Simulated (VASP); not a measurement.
FeAl (relaxed from the rock salt structure, space group Fm-3m): computed properties

Method: PBEsol GGA, VASP's PBE PAW potentials (set 64) (plane waves; VASP).

| Property | Value |
|---|---|
| space group | Fm-3m (225) |
| cell | a = b = c = 4.841 Å, α = β = γ = 90.00° |
| volume per atom | 14.18 Å^3/atom |
| band gap (over mesh and band path) | none (metal, semimetal or under 0.01 eV) |
| moment per primitive cell (one FeAl) | 1.89 μB |
| density | 4.85 g/cm³ |

```xyz
2
Lattice="0.0000 2.4204 2.4204 2.4204 0.0000 2.4204 2.4204 2.4204 0.0000" Properties=species:S:1:pos:R:3 pbc="T T T"
Fe     0.0000     0.0000     0.0000
Al     2.4204     2.4204     2.4204
```
Starting moments (μB, in the order of the record's atoms Fe Al): 2.0 0.0.

The structure was generated: FeAl was put into the rock salt type (Fm-3m), which need not be its known phase. It was relaxed first, which changed the volume by -30 %. Symmetry was kept, so distortions that lower it aren't found.
